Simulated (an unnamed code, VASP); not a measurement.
**ReS2 in two plane-wave programs**

Aim: how closely do two programs agree when they are given the same cell, functional and k mesh? The structure shown is the end of the unnamed-code relaxation below.

Main program and level: unnamed code; plane waves, with VASP 6.6.1 beside it; PBEsol.

### 1. The starting structure

The cell holds 9 atoms: 3 Re and 6 S. Its edges and angles: a = 5.349 Å, b = 5.349 Å, c = 30.000 Å, α = 90.0°, β = 90.0°, γ = 60.0°. It derives from ReS2. Vacuum lies along c.

### 2. The unnamed code: relaxation, PBEsol

The unnamed code runs on its PAW soft_1 files.

This run makes the geometry at which the two programs are then compared.

input.yaml

```yaml
crystal:
  lattice:
    - [-1.0e-10, -5.3485654978, 0.0]
    - [-4.6319935949, -2.6742827488, 0.0]
    - [0.0, 0.0, -30.0]
  atoms:
    - { symbol: Re, position: [0.3333333333, 0.6294380574, 0.6666666667] }
    - { symbol: Re, position: [0.9627713907, 0.3705619426, 0.6666666667] }
    - { symbol: Re, position: [0.7038952759, 0.0, 0.6666666667] }
    - { symbol: S, position: [0.6666666667, 0.3333333333, 0.6104846089] }
    - { symbol: S, position: [0.3333333333, 1.0, 0.6203423793] }
    - { symbol: S, position: [0.0, 0.6666666667, 0.6104846089] }
    - { symbol: S, position: [0.6666666667, 0.3333333333, 0.7228487244] }
    - { symbol: S, position: [0.3333333333, 1.0, 0.712990954] }
    - { symbol: S, position: [0.0, 0.6666666667, 0.7228487244] }
  periodic: [true, true, false]
kpoints:
  mp_grid: { grid: [9, 9, 1] }
hamiltonian:
  xc: pbesol
  pseudopotentials: { kind: paw, paw: { folder: soft_1 }, xc_functional: pbe }
scf:
  occupations: { method: methfessel_paxton, width: 0.2 }
output:
  forces: true
  stress: true
  eigenvalues: true
relax:
  adjacent_minimum: "off"
  f_tol: 0.001
  max_steps: 60
  cell: { stress_2d_tol: 0.002 }
```

On the command line:

```console
$ dft run input.yaml --threads 4 --pin off --max-ram 16384MiB --backend cpu --events-out ev --progress --plain --runs-dir out
```

Numbers of over 12 decimals in the logs are rounded to 6 here.

Output:

```text
Engine: dft, aarch64-unknown-linux-gnu
Pseudopotentials: kind: paw
Pseudopotential: Re, paw, valence charge 15, recommended cutoff 420 eV (normal), soft_1/Re.paw
Pseudopotential: S, paw, valence charge 6, recommended cutoff 420 eV (normal), soft_1/S.paw
Functional definition: PBEsol
  exchange = pbesol_x
  correlation = pbesol_c
Crystal: 9 atoms, lattice volume = 743.236 Å³
Basis set: ecut = 420 eV, 14495 PW (Γ), exchange–correlation on 72×72×432 points (8 copies of the dense FFT grid, shifted against one another)
Bands: 50, of which v1, the nominal top of the filled ones, is band 41 counted from 1 (40 counted from 0)
Symmetry: 12 space group operations
Space group: P-62m (ITA 189), of the structure as read, at distance tolerance 9.1e-5 Å
k-points: 12 of 81 (time reversal used)
Non-local potential: Re, projectors of the file, l = 0: 3, l = 1: 2, l = 2: 2, l = 3: 1
Non-local potential: S, projectors of the file, l = 0: 2, l = 1: 2, l = 2: 1
PAW form: soft (Blöchl's): semilocal exchange-correlation on the pseudo side does not see the compensation charge
PAW frozen core: Re, regenerated for the run's functional, and the local potential with it (the file was generated under x = pbe(κ = 0.804, μ = 0.219515), c = pbe(β = 0.066725))
PAW frozen core: S, regenerated for the run's functional, and the local potential with it (the file was generated under x = pbe(κ = 0.804, μ = 0.219515), c = pbe(β = 0.066725))
PAW one-centre angular grid: Re, 590 points (default); XC on 64 Gauss nodes
PAW one-centre angular grid: S, 110 points (default); XC on 64 Gauss nodes
Initial density: superposition of atomic densities (neutral atoms: chi_scale 0, normalization atom)
Initial wavefunctions: pseudopotential atomic-orbital guess
Functional: x = pbesol(κ = 0.804, μ = 0.123457), c = pbesol(β = 0.046)
SCF iter   1: F=—  HF=-37528.612450 eV  |F-HF|=—  |Δ(HF+E_count)|=         —  Δρ=1.98e-2  dr2=2.85e0  ethr=3.10e-3  ⟨swp⟩=16.2  Hψ=4540  notcnv=0
preconditioner: auto → LDOS  [metal: Δε(μ)=0.012 eV  Ē_g=8.253 eV  σ=0.200 eV  W_gap=0.05  n_scr=96 (ndim 8)  ℏωp=10.3 eV  f_vac=0.759  D(μ)=6.55/eV (n_scr^D=12)  β→1.0]
SCF iter   2: F=—  HF=-37527.998111 eV  |F-HF|=—  |Δ(HF+E_count)|=   6.14e-1  S|Δr|=    0.00e0  Δρ=1.07e-2  dr2=1.01e0  ethr=3.10e-3  ⟨swp⟩=4.8  Hψ=1893  notcnv=0  defer=17
SCF iter   3: F=—  HF=-37527.692030 eV  |F-HF|=—  |Δ(HF+E_count)|=   3.06e-1  S|Δr|=    0.00e0  Δρ=2.05e-3  dr2=4.75e-2  ethr=1.24e-3  ⟨swp⟩=4.0  Hψ=1700  notcnv=0  defer=17
SCF iter   4: F=—  HF=-37527.680173 eV  |F-HF|=—  |Δ(HF+E_count)|=   1.19e-2  S|Δr|=    0.00e0  Δρ=4.59e-4  dr2=2.60e-3  ethr=5.86e-5  ⟨swp⟩=3.3  Hψ=1351  notcnv=0  defer=17
SCF iter   5: F=—  HF=-37527.680522 eV  |F-HF|=—  |Δ(HF+E_count)|=   3.49e-4  S|Δr|=    0.00e0  Δρ=1.57e-4  dr2=2.61e-4  ethr=3.21e-6  ⟨swp⟩=3.1  Hψ=1382  notcnv=0  defer=17
SCF iter   6: F=—  HF=-37527.680524 eV  |F-HF|=—  |Δ(HF+E_count)|=   2.18e-6  S|Δr|=    0.00e0  Δρ=5.55e-5  dr2=2.23e-5  ethr=3.23e-7  ⟨swp⟩=3.2  Hψ=1280  notcnv=0  defer=17
SCF iter   7: F=—  HF=-37527.680962 eV  |F-HF|=—  |Δ(HF+E_count)|=   4.37e-4  S|Δr|=    0.00e0  Δρ=1.30e-5  dr2=1.70e-6  ethr=2.76e-8  ⟨swp⟩=3.3  Hψ=1462  notcnv=0  defer=17
SCF iter   8: F=—  HF=-37527.680964 eV  |F-HF|=—  |Δ(HF+E_count)|=   2.58e-6  S|Δr|=    0.00e0  Δρ=4.76e-6  dr2=1.90e-7  ethr=2.10e-9  ⟨swp⟩=3.6  Hψ=1318  notcnv=0  defer=17
SCF iter   9: F=-37527.680965 eV  HF=-37527.680965 eV  |F-HF|=2.63e-8  |Δ(HF+E_count)|=   4.18e-7  S|Δr|=    0.00e0  Δρ=1.14e-6  dr2=2.45e-8  ethr=1.23e-10  ⟨swp⟩=20.9  Hψ=4112  notcnv=0
SCF 1 converged in 9 iterations: F = -37527.680965 eV  dr2 = 2.45e-8
  greatest PAW one-centre occupation: 0.999 electrons in one spin orbital (limit 2), on the Re atom at site 0 (counted from 0), in its partial waves of l = 0
relax step   1: F+E_penalty+E_count = -37527.68096469 eV  Δ(F+E_penalty+E_count) = +0.000e0 eV  max|allowed force component| = 3.260e-4 eV/Å  Δτ_max = 0.0000 Å  P = +0.001 N/m  Ω = 743.236 Å³  fix = [c, alpha, beta]  reactions: c +0.000 N/m  (9 SCF iters, dr2 threshold 1.00e-7 eV, accepted)
Initial density: handed on by an earlier stage of this run
Initial wavefunctions: pseudopotential atomic-orbital guess (no wavefunctions were taken with the density)
iter 1 solved again at ethr=3.76e-7 eV; its pass at ethr=3.10e-3 eV (dr2=3.04e-4 eV) is discarded
SCF iter   1: F=—  HF=-37527.680522 eV  |F-HF|=—  |Δ(HF+E_count)|=         —  Δρ=1.92e-6  dr2=9.91e-8  ethr=3.76e-7  ⟨swp⟩=7.8  Hψ=8125  notcnv=0
eigensolver tolerance schedule: the retry pair's looser diagonalisation over-reported the residual by 3068.40 of it (diagonalisation noise at 0.59 of the residual, at the tolerance the schedule requests for it); recorded, not acted on — ethr = c·dr2/N_el stays at c = 1.0e-1
preconditioner: auto → LDOS  [metal: Δε(μ)=0.035 eV  Ē_g=8.071 eV  σ=0.200 eV  W_gap=0.15  n_scr=96 (ndim 8)  ℏωp=10.3 eV  f_vac=0.763  D(μ)=6.91/eV (n_scr^D=12)  β→1.0]
SCF iter   2: F=—  HF=-37527.680965 eV  |F-HF|=—  |Δ(HF+E_count)|=   4.43e-4  S|Δr|=    0.00e0  Δρ=2.91e-6  dr2=1.03e-7  ethr=1.22e-10  ⟨swp⟩=6.7  Hψ=2628  notcnv=0
SCF iter   3: F=—  HF=-37527.680965 eV  |F-HF|=—  |Δ(HF+E_count)|=   1.65e-8  S|Δr|=    0.00e0  Δρ=8.46e-7  dr2=4.14e-9  ethr=1.22e-10  ⟨swp⟩=3.4  Hψ=1222  notcnv=0
SCF iter   4: F=—  HF=-37527.680965 eV  |F-HF|=—  |Δ(HF+E_count)|=   3.67e-9  S|Δr|=    0.00e0  Δρ=2.68e-7  dr2=5.98e-10  ethr=5.11e-12  ⟨swp⟩=3.2  Hψ=1486  notcnv=0
SCF iter   5: F=—  HF=-37527.680965 eV  |F-HF|=—  |Δ(HF+E_count)|=   6.71e-9  S|Δr|=    0.00e0  Δρ=9.44e-8  dr2=1.10e-10  ethr=7.38e-13 (applied; sched 1.00e-12)  ⟨swp⟩=3.9  Hψ=1730  notcnv=0
SCF iter   6: F=—  HF=-37527.680965 eV  |F-HF|=—  |Δ(HF+E_count)|=   1.16e-9  S|Δr|=    0.00e0  Δρ=3.28e-8  dr2=2.13e-11  ethr=1.36e-13 (applied; sched 1.00e-12)  ⟨swp⟩=3.4  Hψ=1375  notcnv=0
SCF iter   7: F=—  HF=-37527.680965 eV  |F-HF|=—  |Δ(HF+E_count)|=  8.00e-11  S|Δr|=    0.00e0  Δρ=2.09e-8  dr2=6.31e-12  ethr=2.62e-14 (applied; sched 1.00e-12)  ⟨swp⟩=3.1  Hψ=1222  notcnv=0
SCF iter   8: F=—  HF=-37527.680965 eV  |F-HF|=—  |Δ(HF+E_count)|=  1.09e-10  S|Δr|=    0.00e0  Δρ=5.55e-9  dr2=5.23e-13  ethr=7.79e-15 (applied; sched 1.00e-12)  ⟨swp⟩=3.6  Hψ=1215  notcnv=0
SCF iter   9: F=-37527.680965 eV  HF=-37527.680965 eV  |F-HF|=1.31e-10  |Δ(HF+E_count)|=  8.00e-11  S|Δr|=    0.00e0  Δρ=1.82e-9  dr2=4.84e-14  ethr=1.00e-12  ⟨swp⟩=9.8  Hψ=3555  notcnv=0
SCF 2 converged in 9 iterations: F = -37527.680965 eV  dr2 = 4.84e-14
relax step   2: F+E_penalty+E_count = -37527.68096471 eV  Δ(F+E_penalty+E_count) = -1.800e-8 eV  max|allowed force component| = 3.381e-4 eV/Å  Δτ_max = 0.0000 Å  P = +0.001 N/m  Ω = 743.236 Å³  fix = [c, alpha, beta]  reactions: c +0.000 N/m  stress off target by 6.80e-4 N/m on what of the cell is left free  SCF on the basis re-selected at this cell (its energy is not comparable with the rows above)  (9 SCF iters)
basis re-selected at this cell: Δ(F+E_penalty+E_count) = -1.800e-8 eV, ΔP = -0.000 N/m vs the last step (what re-selecting the basis moved, of the pressure what is left beyond the Pulay correction that the steps carried, after the strain that the cell walked since its last selection, with what the two solves' SCF thresholds leave and, on support functions, any second-order correction that the steps lacked; it is no m [...]
SCF converged after 9 iterations
Stability not checked: this state was not tested for a lower state beside it, because cold or Methfessel-Paxton smearing, or corrected tetrahedra, fill the levels in a way that the test cannot read (fill_not_monotonic; see scf.lower_state_search)
Free energy (F): -37527.680965 eV
Harris-Foulkes:  -37527.680965 eV  (|F-HF|=1.31e-10)
Internal energy: -37527.666062 eV  (E = F + TS)
E sigma→0 (E₀):  -37527.677239 eV
Entropy (-TS):   -0.014903 eV (-1.656 meV/atom)
Fermi energy:    -4.447191 eV
--- Per-component energies (eV) ---
  E_band       = -2011.632102
  E_kinetic    = 2206.617572
  E_local      = -151390.524332  (includes V_loc(G=0)·N_el)
  E_nonlocal   = 458.016827
  E_hartree    = 74298.879297
  E_xc         = -1590.385833
  E_vxc        = -1365.167488  (∫ρ·V_xc dr)
  E_paw        = -29281.733990  (= ΣΔE_a)
  E_vpaw       = -518.333479  (= ΣTr[D̂ρ^β])
  E_aug_tail   = 0.000165  (compensation charges beyond the density's cutoff)
  E_ewald      = 67770.392556
  E_core_change = 1.071676  (= ΣΔE_core)
  E_smearing   = -0.014903  (= −TS)
  E_closure    = -0.000000  (closes the sum)
  Σ components = -37527.680965   (vs F -37527.680965, Δ=0.00e0)
--- Forces (eV/Å), atoms counted from 1 ---
  atom   1  Re    -0.00012266    -0.00007082    -0.00000000
  atom   2  Re     0.00012266    -0.00007082    -0.00000000
  atom   3  Re     0.00000000     0.00014164    -0.00000000
  atom   4  S      0.00000000     0.00000000    -0.00033811
  atom   5  S      0.00000000    -0.00000000     0.00009470
  atom   6  S     -0.00000000     0.00000000    -0.00033811
  atom   7  S      0.00000000    -0.00000000     0.00033811
  atom   8  S      0.00000000    -0.00000000    -0.00009470
  atom   9  S     -0.00000000     0.00000000     0.00033811
  max |Σ_I F_I| component: 5.59e-17 eV/Å
--- 2D stress c σ (N/m, compression-positive) ---
        0.000680       0.000000       0.000000
        0.000000       0.000680       0.000000
        0.000000       0.000000       0.000000
  P = ½ c Tr σ = 0.0007 N/m
--- Band table (eV; the first three rows and the last of 12) ---
  k-point 0: bands = [... 37 lower, -6.9573, -6.9573, -4.6895, -4.6895, -3.4816, -3.4816, -3.3395, -3.1158, ... 5 higher]
  k-point 1: bands = [... 37 lower, -7.0697, -6.9298, -4.6366, -4.5865, -3.4574, -3.3982, -3.3278, -3.2092, ... 5 higher]
  k-point 2: bands = [... 37 lower, -6.9535, -6.9261, -4.6547, -4.4171, -3.6200, -3.4427, -3.2796, -3.1322, ... 5 higher]
  k-point 11: bands = [... 37 lower, -7.1771, -7.1771, -4.5519, -4.4996, -4.4996, -3.4576, -3.4519, -3.3303, ... 5 higher]
--- Relaxed structure (1 steps of the walk, 1 accepted, 1 SCFs on fresh bases) ---
  F+E_penalty+E_count = -37527.68096471 eV   max|allowed force component| = 3.381e-4 eV/Å   (the final SCF, on the basis selected at the relaxed cell)
  cell:  # Å, volume = 743.2356 Å³
    - [-1.0773513967887736e-10, -5.348565, 0.0]
    - [-4.631994, -2.674283, 0.0]
    - [0.0, 0.0, -30.0]
  atoms:
    - { symbol: Re, position: [0.333333, 0.6294380574, 0.666667] }
    - { symbol: Re, position: [0.962771, 0.370562, 0.666667] }
    - { symbol: Re, position: [0.703895, 0, 0.666667] }
    - { symbol: S, position: [0.666667, 0.333333, 0.610485] }
    - { symbol: S, position: [0.333333, 1.000000, 0.620342] }
    - { symbol: S, position: [5.551115123125783e-17, 0.666667, 0.610485] }
    - { symbol: S, position: [0.666667, 0.333333, 0.722849] }
    - { symbol: S, position: [0.333333, 1.000000, 0.712991] }
    - { symbol: S, position: [5.551115123125783e-17, 0.666667, 0.722849] }
```

Run time: 34 s. Hardware: 4 threads of Arm Neoverse V1, shared host; peak memory 1.3 GiB.

(Continued in part 2 of 2.)

[Lines on the potential files, build, host, timing and source positions are cut from VASP's logs without a mark.]

[Logs are printed without paths, hosts, clocks, repeated set-up lines and the standing remarks that a program may print on its own settings, such as how far it seeks lower states.]

[Hosts, paths, dates, database ids (printed as entryN), source tags and the programs' standing remarks are cut or masked in the printed files.]

[VASP runs that did not converge can be left out without a line of their own.]
